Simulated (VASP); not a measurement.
**SnH2 (Fm-3m): band edges, masses and strain**

Aim: the gap of SnH2, the masses at its band edges and their response to strain. The cell is generated by rule, not measured, and may not be a known phase.

Main program and level: VASP 6.6.1; PBEsol; plane waves and PAW (Sn_d, H), in the first sound run; inputs show where later runs differ.

The structure was built from a prototype and need not be the compound's stable phase.

### 1. The starting structure

The structure is cubic, space group Fm-3m (No. 225). The conventional cell has a = 5.644 Å, b = 5.644 Å, c = 5.644 Å, α = 90.00°, β = 90.00°, γ = 90.00°. Nearest to Sn lie 8 H at 2.44 Å. Nearest to H lie 4 Sn at 2.44 Å. Farther neighbours are not listed.

Coordinates:

```
Sn H
1.0
     0.00000    2.82209    2.82209
     2.82209    0.00000    2.82209
     2.82209    2.82209    0.00000
Sn H
1 2
Direct
  0.00000 0.00000 0.00000
  0.25000 0.25000 0.25000
  0.75000 0.75000 0.75000
```

### 2. Relaxation of the atoms

The cell is kept as given; the atoms are relaxed first, so that no residual force shifts the band edges.

The input, INCAR:

```
SYSTEM = SnH2
PREC = Accurate
ENCUT = 400
EDIFF = 1E-06
NELM = 100
ISMEAR = 0
SIGMA = 0.02
LREAL = .FALSE.
ALGO = Normal
GGA = PS
NBANDS = 14
LORBIT = 11
LWAVE = .FALSE.
LCHARG = .FALSE.
KPAR = 4
IBRION = 2
NSW = 40
ISIF = 2
EDIFFG = -0.005
```

The input, POSCAR:

```
SnH2
1.0
    0.0000000000      2.8220900000      2.8220900000
    2.8220900000      0.0000000000      2.8220900000
    2.8220900000      2.8220900000      0.0000000000
Sn H
1 2
Direct
    0.0000000000      0.0000000000      0.0000000000
    0.2500000000      0.2500000000      0.2500000000
    0.7500000000      0.7500000000      0.7500000000
```

The input, KPOINTS:

```
Automatic mesh
0
Gamma
8 8 8
0 0 0
```

Potentials, in the order of the species: Sn_d and H (PBE family, release 64).

Started as:

```console
mpirun -np 4 vasp_std
```

Output:

```text
[banner, memory and clock lines left out]
running    4 mpi-ranks, on    1 nodes
 distrk:  each k-point on    1 cores,    4 groups
 distr:  one band on    1 cores,    1 groups

 POSCAR found type information on POSCAR SnH
 POSCAR found :  2 types and       3 ions
|                                                                             |
|               ----> ADVICE to this user running VASP <----                  |
|                                                                             |
|     You enforced a specific xc type in the INCAR file but a different       |
|     [... a line on the potential file left out ...]
|     I HOPE YOU KNOW WHAT YOU ARE DOING!                                     |
|                                                                             |

 LDA part: xc-table for (Slater+PW92), standard interpolation
 POSCAR, INCAR and KPOINTS ok, starting setup
 FFT: planning ... GRIDC
 FFT: planning ... GRID_SOFT
 FFT: planning ... GRID
 WAVECAR not read
 entering main loop
       N       E                     dE             d eps       ncg     rms          rms(c)
DAV:   1     0.862099368167E+02    0.86210E+02   -0.68981E+03   818   0.121E+03
DAV:   2    -0.259211540894E+01   -0.88802E+02   -0.85695E+02   854   0.315E+02
DAV:   3    -0.941397030434E+01   -0.68219E+01   -0.67970E+01  1016   0.789E+01
DAV:   4    -0.957598726160E+01   -0.16202E+00   -0.16199E+00   964   0.132E+01
DAV:   5    -0.958204280642E+01   -0.60555E-02   -0.60555E-02  1168   0.242E+00    0.306E+00
DAV:   6    -0.926164653769E+01    0.32040E+00   -0.17370E-01  1084   0.480E+00    0.137E+00
DAV:   7    -0.920811273356E+01    0.53534E-01   -0.13518E-01   992   0.269E+00    0.373E-01
DAV:   8    -0.921031552315E+01   -0.22028E-02   -0.22529E-02   984   0.175E+00    0.158E-01
DAV:   9    -0.920983714723E+01    0.47838E-03   -0.17849E-03  1136   0.503E-01    0.570E-02
DAV:  10    -0.920985123796E+01   -0.14091E-04   -0.27310E-04   950   0.139E-01    0.309E-02
DAV:  11    -0.920988157267E+01   -0.30335E-04   -0.58629E-05  1118   0.667E-02    0.230E-02
DAV:  12    -0.920985994839E+01    0.21624E-04   -0.24516E-05  1056   0.456E-02    0.269E-03
DAV:  13    -0.920986008766E+01   -0.13928E-06   -0.31081E-06   956   0.914E-03
   1 F= -.92098601E+01 E0= -.92093492E+01  d E =-.920986E+01
 curvature:   0.00 expect dE= 0.000E+00 dE for cont linesearch  0.000E+00
 trial: gam= 0.00000 g(F)=  0.166E-49 g(S)=  0.000E+00 ort = 0.000E+00 (trialstep = 0.100E+01)
 search vector abs. value=  0.100E-09
 reached required accuracy - stopping structural energy minimisation
```

Wall time 2.8 s (4 MPI ranks of Intel Xeon 6975P-C (Granite Rapids), shared host); peak memory 0.58 GiB; 9 s of CPU time.

Lines that name or quote the potential files are left out of all logs, and their timing lines are given in words.

From OUTCAR (step 2):

```text
ion  position               nearest neighbor table
   1  0.000  0.000  0.000-
   2  0.250  0.250  0.250-
   3  0.750  0.750  0.750-

  LATTYP: Found a face centered cubic cell.
 ALAT       =     5.6441800000

 Subroutine GETGRP returns: Found 48 space group operations
 (whereof 48 operations were pure point group operations)

The static configuration has the point symmetry O_h .

 Found     29 irreducible k-points:

   k-points           NKPTS =     29   k-points in BZ     NKDIM =     29   number of bands    NBANDS=     14

   dimension x,y,z NGX =    28 NGY =   28 NGZ =   28
   dimension x,y,z NGXF=    56 NGYF=   56 NGZF=   56

   ENCUT  =  400.0 eV  29.40 Ry    5.42 a.u.   6.51  6.51  6.51*2*pi/ulx,y,z

   NELECT =      16.0000    total number of electrons

 k-points in reciprocal lattice and weights: Automatic mesh
   0.00000000  0.00000000  0.00000000       0.002
   0.12500000  0.00000000  0.00000000       0.016
   0.25000000  0.00000000  0.00000000       0.016
   0.37500000  0.00000000  0.00000000       0.016
   0.50000000  0.00000000  0.00000000       0.008
   0.12500000  0.12500000  0.00000000       0.012
   0.25000000  0.12500000  0.00000000       0.047
   0.37500000  0.12500000  0.00000000       0.047
   0.50000000  0.12500000  0.00000000       0.047
[...]
-0.37500000  0.50000000  0.12500000       0.023
  -0.25000000  0.50000000  0.25000000       0.012

 average (electrostatic) potential at core
       1-102.9676       2 -31.5184       3 -31.5184

 E-fermi :   4.1954

 k-point     1 :       0.0000    0.0000    0.0000
  band No.  band energies     occupation
    ...
      3     -17.5162      2.00000
      4     -17.5077      2.00000
      5     -17.5077      2.00000
      6      -6.0983      2.00000
      7       3.6117      2.00000
      8       7.7021      0.00000
      9       7.8513      0.00000
     10       7.8513      0.00000
     11       7.8513      0.00000
     12      11.6789      0.00000
    ...

 k-point     2 :       0.1250    0.0000    0.0000
  band No.  band energies     occupation
    ...
      3     -17.5142      2.00000
      4     -17.5069      2.00000
      5     -17.5069      2.00000
      6      -5.8885      2.00000
      7       3.2920      2.00000
      8       5.6769      0.00000
      9       7.5958      0.00000
     10       7.5958      0.00000
     11       8.7719      0.00000
     12      12.0920      0.00000
    ...

 k-point     3 :       0.2500    0.0000    0.0000
  band No.  band energies     occupation
    ...
      3     -17.5145      2.00000
      4     -17.5002      2.00000
      5     -17.5002      2.00000
      6      -5.2685      2.00000
      7       1.7912      2.00000
      8       4.5469      0.00000
      9       7.1324      0.00000
     10       7.1324      0.00000
     11       8.6472      0.00000
     12      12.2285      0.00000
    ...

  Total       -2.0857419     -2.0857419     -2.0857419     -0.0000000     -0.0000000      0.0000000
  in kB      -74.3410304    -74.3410304    -74.3410304     -0.0000000     -0.0000000      0.0000000
  external PRESSURE =     -74.3410304 kB  Pullay stress =       0.0000000 kB

  energy-cutoff  :      400.00
  volume of cell :       44.95
      direct lattice vectors                 reciprocal lattice vectors
     0.000000000  2.822090000  2.822090000    -0.177173655  0.177173655  0.177173655
     2.822090000  0.000000000  2.822090000     0.177173655 -0.177173655  0.177173655
     2.822090000  2.822090000  0.000000000     0.177173655  0.177173655 -0.177173655

 POSITION                                       TOTAL-FORCE (eV/Angst)
 -----------------------------------------------------------------------------------
      0.00000      0.00000      0.00000        -0.000000     -0.000000     -0.000000
      1.41105      1.41105      1.41105         0.000000      0.000000      0.000000
      4.23314      4.23314      4.23314        -0.000000     -0.000000     -0.000000
 -----------------------------------------------------------------------------------
    total drift:                               -0.000000     -0.000000      0.000000

  FREE ENERGIE OF THE ION-ELECTRON SYSTEM (eV)
  ---------------------------------------------------
  free  energy   TOTEN  =        -9.2098600877 eV

  energy  without entropy=       -9.2088383377  energy(sigma->0) =       -9.20934921

 reached required accuracy - stopping structural energy minimisation

 total charge
# of ion       s       p       d       tot
------------------------------------------
    1        1.359   0.644   9.983  11.986
    2        0.450   0.005   0.000   0.456
    3        0.450   0.005   0.000   0.456
--------------------------------------------------
tot          2.260   0.655   9.983  12.898

[... 3 further parts left out ...]
```

The PAW data sets were made with PBE, which is usual practice but a small mismatch for other functionals. The run keeps the 48 symmetry operations of its start, so it cannot find a distortion of lower symmetry.

The forces vanish from the start, and no atom moves.

This step gave:

```yaml
scf_cycles: 13
electrons: 16
bands: 14
irreducible_k_points: 29
symmetry_operations: 48
free_energy_toten: -9.210 eV
energy_at_zero_smearing: -9.209 eV
fermi_energy: 4.195 eV
pressure: -7.434 GPa
metallic: yes
```

### 3. Bands on a dense mesh

A dense even mesh and a path are solved together, since either alone can miss a band edge.

INCAR: that of step 2 with these lines changed.

```diff
@@ -10,3 +10,3 @@
 GGA = PS
-NBANDS = 14
+NBANDS = 21
 LORBIT = 11
@@ -15,5 +15,2 @@
 KPAR = 4
-IBRION = 2
-NSW = 40
 ISIF = 2
-EDIFFG = -0.005
```

POSCAR is that of step 2.

The input, KPOINTS:

```
Automatic mesh
0
Gamma
12 12 12
0 0 0
```

The input, KPOINTS_OPT:

```
Line mode
24
Line-mode
Reciprocal
  0.00000000   0.00000000   0.00000000 GAMMA
  0.50000000   0.00000000   0.50000000 X

  0.50000000   0.00000000   0.50000000 X
  0.50000000   0.25000000   0.75000000 W

  0.50000000   0.25000000   0.75000000 W
  0.37500000   0.37500000   0.75000000 K

  0.37500000   0.37500000   0.75000000 K
  0.00000000   0.00000000   0.00000000 GAMMA

  0.00000000   0.00000000   0.00000000 GAMMA
  0.50000000   0.50000000   0.50000000 L

  0.50000000   0.50000000   0.50000000 L
  0.62500000   0.25000000   0.62500000 U

  0.62500000   0.25000000   0.62500000 U
  0.50000000   0.25000000   0.75000000 W

  0.50000000   0.25000000   0.75000000 W
  0.50000000   0.50000000   0.50000000 L

  0.50000000   0.50000000   0.50000000 L
  0.37500000   0.37500000   0.75000000 K

  0.62500000   0.25000000   0.62500000 U
  0.50000000   0.00000000   0.50000000 X
```

Started as:

```console
mpirun -np 4 vasp_std
```

Output:

```text
[banner, memory and clock lines left out]
running    4 mpi-ranks, on    1 nodes
 distrk:  each k-point on    1 cores,    4 groups
 distr:  one band on    1 cores,    1 groups

 POSCAR found type information on POSCAR SnH
 POSCAR found :  2 types and       3 ions
 [... a notice as in an earlier step ...]

 LDA part: xc-table for (Slater+PW92), standard interpolation
 POSCAR, INCAR and KPOINTS ok, starting setup
 FFT: planning ... GRIDC
 FFT: planning ... GRID_SOFT
 FFT: planning ... GRID
 WAVECAR not read
 entering main loop
       N       E                     dE             d eps       ncg     rms          rms(c)
DAV:   1     0.106100518378E+03    0.10610E+03   -0.59557E+03  3269   0.809E+02
DAV:   2     0.144024524899E+01   -0.10466E+03   -0.97484E+02  3222   0.280E+02
DAV:   3    -0.932354517203E+01   -0.10764E+02   -0.10689E+02  3465   0.650E+01
DAV:   4    -0.959130849671E+01   -0.26776E+00   -0.26765E+00  3661   0.105E+01
DAV:   5    -0.959795961194E+01   -0.66511E-02   -0.66507E-02  3780   0.168E+00    0.308E+00
DAV:   6    -0.927587606182E+01    0.32208E+00   -0.94449E-02  4262   0.322E+00    0.134E+00
DAV:   7    -0.921849121068E+01    0.57385E-01   -0.87423E-02  3745   0.171E+00    0.341E-01
DAV:   8    -0.922120370960E+01   -0.27125E-02   -0.19927E-02  3897   0.115E+00    0.130E-01
DAV:   9    -0.922119065723E+01    0.13052E-04   -0.61296E-04  4072   0.226E-01    0.587E-02
DAV:  10    -0.922119868447E+01   -0.80272E-05   -0.22014E-04  3669   0.119E-01    0.263E-02
DAV:  11    -0.922121462384E+01   -0.15939E-04   -0.14242E-05  3878   0.347E-02    0.186E-02
DAV:  12    -0.922121235573E+01    0.22681E-05   -0.12971E-05  3921   0.212E-02    0.700E-03
DAV:  13    -0.922121099730E+01    0.13584E-05   -0.20246E-06  3617   0.860E-03    0.106E-03
DAV:  14    -0.922121098236E+01    0.14939E-07   -0.26837E-07  1977   0.250E-03
   1 F= -.92212110E+01 E0= -.92209839E+01  d E =-.454155E-03
 Start KPOINTS_OPT (optional k-point list driver)
k-point batch [1-72\240]
       N       E                     dE             ncg
DAV:   1    -0.437284349081E+04   -0.34734E+05     3392
DAV:   2    -0.119359440177E+05   -0.75631E+04     3231
DAV:   3    -0.127393174066E+05   -0.80337E+03     3687
DAV:   4    -0.127602009326E+05   -0.20884E+02     3624
DAV:   5    -0.127607246367E+05   -0.52370E+00     3934
DAV:   6    -0.127607399818E+05   -0.15345E-01     3940
DAV:   7    -0.127607406592E+05   -0.67741E-03     4179
DAV:   8    -0.127607406638E+05   -0.46106E-05     2978
DAV:   9    -0.127607406640E+05   -0.18683E-06     2246
[...]
k-point batch [217-240\240]
       N       E                     dE             ncg
DAV:   1     0.215140987299E+05   -0.13960E+05     1148
DAV:   2     0.189838513661E+05   -0.25302E+04     1082
DAV:   3     0.187093291583E+05   -0.27452E+03     1231
DAV:   4     0.187024515952E+05   -0.68776E+01     1276
DAV:   5     0.187022825180E+05   -0.16908E+00     1371
DAV:   6     0.187022776738E+05   -0.48442E-02     1334
DAV:   7     0.187022774597E+05   -0.21416E-03     1456
DAV:   8     0.187022774579E+05   -0.17585E-05     1102
DAV:   9     0.187022774579E+05   -0.51084E-07      790
```

Elapsed: 17 s, on 4 MPI ranks; peak memory 0.79 GiB.

OUTCAR, selected parts (step 3):

```text
The static configuration has the point symmetry O_h .

 Found     72 irreducible k-points:

   k-points           NKPTS =     72   k-points in BZ     NKDIM =     72   number of bands    NBANDS=     21

   NELECT =      16.0000    total number of electrons

 E-fermi :   4.2752

 k-point     1 :       0.0000    0.0000    0.0000
  band No.  band energies     occupation
    ...
      3     -17.5091      2.00000
      4     -17.5011      2.00000
      5     -17.5011      2.00000
      6      -6.0912      2.00000
      7       3.6311      2.00000
      8       7.7158      0.00000
      9       7.8545      0.00000
     10       7.8545      0.00000
     11       7.8545      0.00000
     12      11.6855      0.00000
    ...

 k-point     2 :       0.0833    0.0000    0.0000
  band No.  band energies     occupation
    ...
      3     -17.5080      2.00000
      4     -17.5009      2.00000
      5     -17.5009      2.00000
      6      -5.9977      2.00000
      7       3.5060      2.00000
      8       6.3730      0.00000
      9       7.7310      0.00000
     10       7.7310      0.00000
     11       8.6304      0.00000
     12      11.8930      0.00000
    ...

  Total       -1.9913509     -1.9913509     -1.9913509     -0.0000000     -0.0000000      0.0000000
  in kB      -70.9767006    -70.9767006    -70.9767006     -0.0000000     -0.0000000      0.0000000
  external PRESSURE =     -70.9767006 kB  Pullay stress =       0.0000000 kB

 POSITION                                       TOTAL-FORCE (eV/Angst)
 -----------------------------------------------------------------------------------
      0.00000      0.00000      0.00000         0.000000      0.000000      0.000000
      1.41105      1.41105      1.41105         0.000000      0.000000     -0.000000
      4.23314      4.23314      4.23314        -0.000000     -0.000000     -0.000000
 -----------------------------------------------------------------------------------
    total drift:                               -0.000000     -0.000000      0.000000

  FREE ENERGIE OF THE ION-ELECTRON SYSTEM (eV)
  ---------------------------------------------------
  free  energy   TOTEN  =        -9.2212109824 eV

  energy  without entropy=       -9.2207568276  energy(sigma->0) =       -9.22098390

 total charge
# of ion       s       p       d       tot
------------------------------------------
    1        1.365   0.638   9.984  11.987
    2        0.453   0.005   0.000   0.458
    3        0.453   0.005   0.000   0.458
--------------------------------------------------
tot          2.271   0.648   9.984  12.902

[... 6 parts as in an earlier step ...]

[... 6 further parts left out ...]
```

This step gave:

```yaml
scf_cycles: 14
bands: 21
irreducible_k_points: 72
free_energy_toten: -9.221 eV
energy_at_zero_smearing: -9.221 eV
fermi_energy: 4.275 eV
pressure: -7.098 GPa
```

Electronic bands along the path, in eV, zero at the Fermi level; # counts the bands kept:

| point | #1 | #2 | #3 | #4 | #5 | #6 | #7 |
| --- | --- | --- | --- | --- | --- | --- | --- |
| Γ | -10.37 | -0.64 | 3.44 | 3.58 | 3.58 | 3.58 | 7.41 |
| 0.48 of the way | -9.35 | -1.49 | -1.06 | 1.60 | 1.60 | 5.42 | 7.07 |
| X | -6.25 | -5.78 | -2.19 | 0.37 | 0.37 | 3.66 | 8.15 |
| 0.48 of the way | -6.21 | -5.51 | -3.21 | -0.19 | 1.81 | 4.93 | 7.14 |
| W | -6.17 | -4.61 | -4.61 | -0.64 | 4.53 | 4.53 | 7.15 |
| 0.48 of the way | -6.32 | -5.03 | -3.99 | -0.26 | 2.98 | 5.77 | 6.68 |
| K | -6.43 | -5.19 | -3.71 | 0.90 | 1.31 | 6.40 | 6.46 |
| 0.48 of the way | -9.02 | -2.62 | -1.78 | 2.87 | 3.31 | 3.53 | 8.67 |
| Γ | -10.37 | -0.64 | 3.44 | 3.58 | 3.58 | 3.58 | 7.41 |
| 0.52 of the way | -9.46 | -2.65 | 0.25 | 2.82 | 2.82 | 4.35 | 7.92 |
| L | -7.80 | -5.63 | 0.00 | 2.39 | 2.39 | 3.79 | 7.18 |
| 0.52 of the way | -7.36 | -5.28 | -2.20 | 1.66 | 2.25 | 4.61 | 8.52 |
| U | -6.43 | -5.19 | -3.71 | 0.90 | 1.31 | 6.40 | 6.46 |
| 0.48 of the way | -6.34 | -5.06 | -3.94 | -0.19 | 2.82 | 5.87 | 6.63 |
| W | -6.17 | -4.61 | -4.61 | -0.64 | 4.53 | 4.53 | 7.15 |
| 0.48 of the way | -7.22 | -5.17 | -2.60 | 0.75 | 3.74 | 3.88 | 8.50 |
| L | -7.80 | -5.63 | 0.00 | 2.39 | 2.39 | 3.79 | 7.18 |
| 0.52 of the way | -7.36 | -5.28 | -2.20 | 1.66 | 2.25 | 4.61 | 8.52 |
| K | -6.43 | -5.19 | -3.71 | 0.90 | 1.31 | 6.40 | 6.46 |
| jump to U | -6.43 | -5.19 | -3.71 | 0.90 | 1.31 | 6.40 | 6.46 |
| 0.52 of the way | -6.24 | -5.64 | -2.82 | 0.49 | 0.71 | 4.40 | 7.66 |
| X | -6.25 | -5.78 | -2.19 | 0.37 | 0.37 | 3.66 | 8.15 |

Of the projections kept (Sn, H), the largest for each band there; the rest of the weight can lie on other orbitals:

| point | #1 | #2 | #3 | #4 | #5 | #6 | #7 |
| --- | --- | --- | --- | --- | --- | --- | --- |
| Γ | Sn 0.82 | H 1.00 | Sn 0.59 | Sn 1.00 | Sn 1.00 | Sn 1.00 | Sn 0.88 |
| X | Sn 1.00 | H 0.51 | H 0.85 | Sn 0.98 | Sn 0.98 | Sn 0.98 | Sn 0.54 |
| W | Sn 1.00 | H 0.54 | H 0.54 | Sn 0.97 | Sn 0.65 | Sn 0.65 | Sn 1.00 |
| K | Sn 0.96 | H 0.52 | Sn 0.55 | Sn 0.98 | Sn 0.61 | Sn 0.90 | Sn 0.59 |
| Γ | Sn 0.82 | H 1.00 | Sn 0.59 | Sn 1.00 | Sn 1.00 | Sn 1.00 | Sn 0.88 |
| L | Sn 0.89 | Sn 0.53 | H 0.51 | Sn 0.99 | Sn 0.99 | H 0.73 | Sn 0.91 |

The electronic bands as a text plot (rows in eV, shown from -8.0 to 6.1 only):

```
    5.9 |  **       *  * *                    * *           * *
    5.3 |    *       *    *                  *   *
    4.7 | *   *    *  *    *   **   **      *     **       *   *
    4.1 |*     *  *  **     * *  * *  ****         **     *
    3.5 |*      **           * ******     **     *   *****      *
    2.9 |**         *  *    ******   ***   *           * **
    2.3 |  *               **      *    *****   *      *** *
    1.7 | * *           ****                ***       *   ***
    1.1 |    **    *     **     *   *        ***     *      ***
    0.5 |  *   ****     *      *     *                        ***
    0.0 |   *      *   *              *****     *   *   *
   -0.6 |**         ***          ***             ***   * *
   -1.2 |  ***                ***   *      *              *
   -1.8 |    ***             **      *      *         *
   -2.4 |       ***          *        *              *     *    *
   -3.0 |     *    *       **                *              *  *
   -3.6 |      *    *   *** *          *      ***   *        **
   -4.2 |            ***   *                     * *
   -4.8 |       *    *** **             *     *  ****       *
   -5.3 |        * **   *                ***** **    ******* ***
   -5.9 |         *****                           *             *
   -6.5 |        **    ***                    **** *         ****
   -7.1 |       *         *                  *      **     **
   -7.7 |      *           *             ****         *****
         Γ       X    W  K        Γ      L     U  W     L   K|U X
```

At -7.1 GPa the cell is away from the equilibrium volume of this level: left free, it would shrink.

(Part 1 of 3 ends here.)

[Lines on the potential files, build, host, timing and source positions are cut from VASP's logs without a mark.]

[Logs are printed without paths, hosts, clocks, repeated set-up lines and the standing remarks that a program may print on its own settings, such as how far it seeks lower states.]

[Hosts, paths, dates, database ids (printed as entryN), source tags and the programs' standing remarks are cut or masked in the printed files.]

[In band tables of VASP the shares of atoms and orbitals are scaled to a sum of 1 inside the atoms' spheres.]
